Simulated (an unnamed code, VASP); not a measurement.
**Cross-check of VO2 (rutile prototype) between VASP and the unnamed code**

One calculation is typed for both programs; each brings its own data sets and cutoff. How far apart do they land? The start cell is built, not measured: As first built, before any earlier steps moved the atoms: rutile prototype, lattice typed by the model. The structure shown is the end of the unnamed-code relaxation below.

Calculated with the unnamed code; plane waves, with VASP 6.6.1 beside it; single point at PBEsol.

### Step 1. Starting point

Symmetry: P4_2/mnm, No. 136, tetragonal system. The conventional cell has a = 4.537 Å, b = 4.537 Å, c = 2.801 Å, α = 90.00°, β = 90.00°, γ = 90.00°. Nearest to V lie 6 O at 1.90 to 1.92 Å. Nearest to O lie 3 V at 1.90 to 1.92 Å. As first built, before any earlier steps moved the atoms: rutile prototype, lattice typed by the model. Farther neighbours and most contacts between anions are not listed.

### Step 2. The unnamed code: relaxation, PBEsol

The unnamed code runs on its default PAW (the set named soft_2) files.

This run makes the geometry at which the two programs are then compared.

File input.yaml:

```yaml
crystal:
  lattice:
    - [4.55, 0.0, 0.0]
    - [0.0, 4.55, 0.0]
    - [0.0, 0.0, 2.86]
  atoms:
    - { symbol: V, position: [0.0, 0.0, 0.0], spin: 2.0 }
    - { symbol: V, position: [0.5, 0.5, 0.5], spin: 2.0 }
    - { symbol: O, position: [0.3, 0.3, 0.0] }
    - { symbol: O, position: [0.7, 0.7, 0.0] }
    - { symbol: O, position: [0.2, 0.8, 0.5] }
    - { symbol: O, position: [0.8, 0.2, 0.5] }
magnetization:
  spin_polarized: true
kpoints:
  mp_grid: { grid: [5, 5, 8] }
hamiltonian:
  xc: pbesol
scf:
  occupations: { method: fermi_dirac, width: 0.05 }
output: {}
relax:
  cell: {}
  max_steps: 40
```

On the command line:

```sh
$ dft run input.yaml --threads 8 --pin off --max-ram 14336MiB --backend cpu --events-out ev --progress --plain --runs-dir out
```

Numbers of over 12 decimals in the logs are rounded to 6 here.

Output:

```text
Engine: dft, aarch64-unknown-linux-gnu
Pseudopotentials: kind: paw
Pseudopotential: V, paw, valence charge 13, recommended cutoff 420 eV (normal), V.paw
Pseudopotential: O, paw, valence charge 6, recommended cutoff 420 eV (normal), O.paw
Functional definition: PBEsol
  exchange = pbesol_x
  correlation = pbesol_c
Crystal: 6 atoms, lattice volume = 59.209 Å³
Basis set: ecut = 420 eV, 1153 PW (Γ), exchange–correlation on 64×64×40 points (8 copies of the dense FFT grid, shifted against one another)
Bands: 33, of which v1, the nominal top of the filled ones, is band 25 counted from 1 (24 counted from 0)
Symmetry: 16 space group operations
Space group: P42/mnm (ITA 136), of the structure as read, at distance tolerance 3.9e-5 Å
Magnetic group: BNS 136.495 (UNI 1155), of the structure as read, at distance tolerance 3.9e-5 Å
k-points: 30 of 200
Non-local potential: V, projectors of the file, l = 0: 3, l = 1: 2, l = 2: 3, l = 3: 1
Non-local potential: O, projectors of the file, l = 0: 2, l = 1: 2, l = 2: 1
PAW form: soft (Blöchl's): semilocal exchange-correlation on the pseudo side does not see the compensation charge
PAW frozen core: V, regenerated for the run's functional, and the local potential with it (the file was generated under x = pbe(κ = 0.804, μ = 0.219515), c = pbe(β = 0.066725))
PAW frozen core: O, regenerated for the run's functional, and the local potential with it (the file was generated under x = pbe(κ = 0.804, μ = 0.219515), c = pbe(β = 0.066725))
PAW one-centre angular grid: V, 590 points (default); XC on 64 Gauss nodes
PAW one-centre angular grid: O, 110 points (default); XC on 64 Gauss nodes
Initial density: superposition of atomic densities (chi_scale 0.1, normalization cell, long waves kept (reshape's long-wave potential 0.00 eV rms))
Starting moments: Σ|m| = 4 μB on 2 of 6 sites
Initial wavefunctions: pseudopotential atomic-orbital guess
Functional: x = pbesol(κ = 0.804, μ = 0.123457), c = pbesol(β = 0.046)
iter 1 solved again at ethr=2.21e-3 eV; its pass at ethr=3.10e-3 eV (dr2=1.10e0 eV) is discarded
SCF iter   1: F=—  HF=-8018.159407 eV  |F-HF|=—  |Δ(HF+E_count)|=         —  Δρ=4.66e-2 (↑3.71e-2 ↓4.66e-2)  dr2=1.11e0  dr2_m=6.62e-1  M=2.000 μB ∫|m|=3.048 μB  β_m=0.30  ethr=2.21e-3  ⟨swp⟩=1.0  Hψ=9444  notcnv=0
Mixer restart at iter 1: flushing history
preconditioner: auto → Kerker (q_TF=auto, 2.652 Å⁻¹)  [metal: Δε(μ)=0.025 eV  Ē_g=10.203 eV  σ=0.050 eV  W_gap=0.12  n_scr=18 (ndim 8)  ℏωp=28.1 eV  f_vac=0.000  D(μ)=3.38/eV (n_scr^D=38)]
spin=Collinear: Kerker preconditioning applied to the charge; magnetization (m = ρ↑ − ρ↓) channel mixes plain (no charge-response kernel on spin).
SCF iter   2: F=—  HF=-8017.934726 eV  |F-HF|=—  |Δ(HF+E_count)|=   2.25e-1  Δρ=3.52e-2 (↑2.61e-2 ↓3.52e-2)  dr2=6.80e-1  dr2_m=3.40e-1  M=2.000 μB ∫|m|=2.983 μB  β_m=0.64  ethr=2.21e-3  ⟨swp⟩=2.0  Hψ=2401  notcnv=0
SCF iter   3: F=—  HF=-8018.298660 eV  |F-HF|=—  |Δ(HF+E_count)|=   3.64e-1  Δρ=1.07e-2 (↑1.07e-2 ↓8.97e-3)  dr2=1.53e-1  dr2_m=2.75e-2  M=2.000 μB ∫|m|=2.687 μB  β_m=0.69  ethr=1.36e-3  ⟨swp⟩=2.1  Hψ=3229  notcnv=0
SCF iter   4: F=—  HF=-8018.258365 eV  |F-HF|=—  |Δ(HF+E_count)|=         —  Δρ=7.62e-3 (↑7.62e-3 ↓3.49e-3)  dr2=3.42e-2  dr2_m=1.09e-2  M=1.997 μB ∫|m|=2.464 μB  β_m=0.69  ethr=3.06e-4  ⟨swp⟩=3.0  Hψ=3849  notcnv=0  defer=52
Mixer restart at iter 4: flushing history
SCF iter   5: F=—  HF=-8018.279794 eV  |F-HF|=—  |Δ(HF+E_count)|=   2.14e-2  Δρ=2.62e-3 (↑2.50e-3 ↓2.62e-3)  dr2=9.99e-3  dr2_m=2.05e-3  M=1.996 μB ∫|m|=2.432 μB  β_m=0.85  ethr=6.84e-5  ⟨swp⟩=2.0  Hψ=3217  notcnv=0  defer=53
SCF iter   6: F=—  HF=-8018.286254 eV  |F-HF|=—  |Δ(HF+E_count)|=   6.46e-3  Δρ=1.24e-3 (↑1.24e-3 ↓8.11e-4)  dr2=2.96e-3  dr2_m=1.27e-4  M=1.995 μB ∫|m|=2.402 μB  β_m=0.90  ethr=2.00e-5  ⟨swp⟩=2.0  Hψ=2767  notcnv=0  defer=54
SCF iter   7: F=—  HF=-8018.286708 eV  |F-HF|=—  |Δ(HF+E_count)|=   4.53e-4  Δρ=2.71e-4 (↑2.71e-4 ↓2.52e-4)  dr2=2.33e-4  dr2_m=9.08e-6  M=1.995 μB ∫|m|=2.389 μB  β_m=0.95  ethr=5.92e-6  ⟨swp⟩=2.5  Hψ=3269  notcnv=0  defer=53
SCF iter   8: F=—  HF=-8018.286836 eV  |F-HF|=—  |Δ(HF+E_count)|=   1.28e-4  Δρ=1.31e-4 (↑8.46e-5 ↓1.31e-4)  dr2=2.76e-5  dr2_m=8.73e-7  M=1.995 μB ∫|m|=2.389 μB  β_m=0.98  ethr=4.66e-7  ⟨swp⟩=2.0  Hψ=2872  notcnv=0  defer=53
SCF iter   9: F=—  HF=-8018.286786 eV  |F-HF|=—  |Δ(HF+E_count)|=   5.02e-5  Δρ=5.46e-5 (↑5.46e-5 ↓3.04e-5)  dr2=2.97e-6  dr2_m=1.25e-7  M=1.995 μB ∫|m|=2.390 μB  β_m=0.99  ethr=5.51e-8  ⟨swp⟩=2.1  Hψ=3363  notcnv=0  defer=53
SCF iter  10: F=—  HF=-8018.286788 eV  |F-HF|=—  |Δ(HF+E_count)|=   2.58e-6  Δρ=2.69e-5 (↑2.69e-5 ↓1.83e-5)  dr2=1.08e-6  dr2_m=1.39e-8  M=1.995 μB ∫|m|=2.390 μB  β_m=0.99  ethr=5.93e-9  ⟨swp⟩=2.4  Hψ=3133  notcnv=0  defer=53
[...]
SCF iter   6: F=—  HF=-8018.330485 eV  |F-HF|=—  |Δ(HF+E_count)|=   2.10e-8  Δρ=1.28e-6 (↑1.28e-6 ↓7.36e-7)  dr2=1.78e-9  dr2_m=5.09e-11  M=1.949 μB ∫|m|=2.279 μB  β_m=0.88  ethr=7.64e-12  ⟨swp⟩=2.4  Hψ=3577  notcnv=0
SCF iter   7: F=—  HF=-8018.330485 eV  |F-HF|=—  |Δ(HF+E_count)|=   1.99e-9  Δρ=3.51e-7 (↑3.51e-7 ↓1.95e-7)  dr2=1.21e-10  dr2_m=5.21e-12  M=1.949 μB ∫|m|=2.279 μB  β_m=0.94  ethr=3.56e-12  ⟨swp⟩=2.0  Hψ=3394  notcnv=0
SCF iter   8: F=—  HF=-8018.330485 eV  |F-HF|=—  |Δ(HF+E_count)|=  2.29e-10  Δρ=1.11e-7 (↑1.11e-7 ↓6.84e-8)  dr2=1.49e-11  dr2_m=3.26e-13  M=1.949 μB ∫|m|=2.279 μB  β_m=0.97  ethr=1.00e-12  ⟨swp⟩=2.4  Hψ=3084  notcnv=0
SCF iter   9: F=-8018.330485 eV  HF=-8018.330485 eV  |F-HF|=5.46e-12  |Δ(HF+E_count)|=  2.18e-11  Δρ=3.94e-8 (↑3.94e-8 ↓3.48e-8)  dr2=3.23e-12  dr2_m=4.33e-15  M=1.949 μB ∫|m|=2.279 μB  ethr=1.00e-12  ⟨swp⟩=2.9  Hψ=5909  notcnv=0
SCF 5 converged in 9 iterations: F = -8018.330485 eV  dr2 = 3.23e-12
relax step   5: F+E_penalty+E_count = -8018.33048460 eV  Δ(F+E_penalty+E_count) = +6.742e-3 eV  max|allowed force component| = 7.353e-3 eV/Å  Δτ_max = 0.0000 Å  P = -0.209 GPa  Ω = 57.697 Å³  stress off target by 3.81e-1 GPa  SCF on the basis re-selected at this cell (its energy is not comparable with the rows above)  (9 SCF iters)
[...]
relax step   6: F+E_penalty+E_count = -8018.33076214 eV  Δ(F+E_penalty+E_count) = -2.775e-4 eV  max|allowed force component| = 2.333e-4 eV/Å  Δτ_max = 0.0002 Å  P = -0.002 GPa  Ω = 57.658 Å³  energy of the carried Pulay correction = +2.225e-4 eV  (7 SCF iters, dr2 threshold 3.64e-7 eV, accepted)
[...]
relax step   7: F+E_penalty+E_count = -8018.33046407 eV  Δ(F+E_penalty+E_count) = +2.981e-4 eV  max|allowed force component| = 2.355e-4 eV/Å  Δτ_max = 0.0000 Å  P = -0.006 GPa  Ω = 57.658 Å³  stress off target by 1.10e-2 GPa  SCF on the basis re-selected at this cell (its energy is not comparable with the rows above)  (5 SCF iters)
basis re-selected at this cell: Δ(F+E_penalty+E_count) = +2.981e-4 eV, ΔP = -0.004 GPa vs the last step (what re-selecting the basis moved, of the pressure what is left beyond the Pulay correction that the steps carried, after the strain that the cell walked since its last selection, with what the two solves' SCF thresholds leave and, on support functions, any second-order correction that the steps lacked; it is no m [...]
SCF converged after 5 iterations
Magnetization: 1.9464 μB (25.9732 up, 24.0268 down)
Absolute magnetization: 2.2743 μB (∫|ρ↑−ρ↓|, with the PAW one-centre terms)
Spin contamination: 0.0305 ħ² per cell (⟨S²⟩ above its minimum at these occupations)
Per-site moments (μB) at R_I (Å): [(0.781534, 0.785384), (0.781534, 0.785384), (-0.034752, 0.785384), (-0.034752, 0.785384), (-0.034752, 0.785384), (-0.034752, 0.785384)]
Free energy (F): -8018.330464 eV
Harris-Foulkes:  -8018.330464 eV  (|F-HF|=2.73e-12)
Internal energy: -8018.302608 eV  (E = F + TS)
E sigma→0 (E₀):  -8018.316536 eV
Entropy (-TS):   -0.027856 eV (-4.643 meV/atom)
Fermi energy:    11.351298 eV
--- Per-component energies (eV) ---
  E_band       = -430.697100
  E_kinetic    = 1369.811271
  E_local      = -3521.044379  (includes V_loc(G=0)·N_el)
  E_nonlocal   = 96.425588
  E_hartree    = 1427.198335
  E_xc         = -549.909157
  E_vxc        = -703.168120  (∫ρ·V_xc dr)
  E_paw        = -2776.166047  (= ΣΔE_a)
  E_vpaw       = -527.128311  (= ΣTr[D̂ρ^β])
  E_aug_tail   = 0.010325  (compensation charges beyond the density's cutoff)
  E_ewald      = -4065.069055
  E_core_change = 0.440510  (= ΣΔE_core)
  E_smearing   = -0.027856  (= −TS)
  E_closure    = -0.000000  (closes the sum)
  Σ components = -8018.330464   (vs F -8018.330464, Δ=0.00e0)
--- Forces (eV/Å), atoms counted from 1 ---
  atom   1  V      0.00000000    -0.00000000     0.00000000
  atom   2  V      0.00000000     0.00000000     0.00000000
  atom   3  O      0.00023554     0.00023554     0.00000000
  atom   4  O     -0.00023554    -0.00023554     0.00000000
  atom   5  O     -0.00023554     0.00023554     0.00000000
  atom   6  O      0.00023554    -0.00023554     0.00000000
  max |Σ_I F_I| component: 2.60e-18 eV/Å
--- Stress (GPa, compression-positive) ---
       -0.004113       0.000000       0.000000
        0.000000      -0.004113       0.000000
        0.000000       0.000000      -0.011044
  P = ⅓ Tr σ = -0.0064 GPa (-0.064 kbar)
--- Relaxed structure (5 steps of the walk, 5 accepted, 2 SCFs on fresh bases) ---
  F+E_penalty+E_count = -8018.33046407 eV   max|allowed force component| = 2.355e-4 eV/Å   (the final SCF, on the basis selected at the relaxed cell)
  cell:  # Å, volume = 57.6577 Å³
    - [4.537303, 0, 0.0]
    - [0, 4.537303, 0.0]
    - [0.0, 0.0, 2.800670]
  atoms:
    - { symbol: V, position: [0, 0, 0.0] }
    - { symbol: V, position: [0.5, 0.5, 0.5] }
    - { symbol: O, position: [0.298961, 0.298961, 0.0] }
    - { symbol: O, position: [0.701039, 0.701039, 0.0] }
    - { symbol: O, position: [0.201039, 0.798961, 0.5] }
    - { symbol: O, position: [0.798961, 0.201039, 0.5] }
```

Run time: 14 s. Hardware: 8 threads of Arm Neoverse N1, shared host; peak memory 0.48 GiB.

(Continued in part 2 of 2.)

[Lines on the potential files, build, host, timing and source positions are cut from VASP's logs without a mark.]

[Logs are printed without paths, hosts, clocks, repeated set-up lines and the standing remarks that a program may print on its own settings, such as how far it seeks lower states.]

[Hosts, paths, dates, database ids (printed as entryN), source tags and the programs' standing remarks are cut or masked in the printed files.]
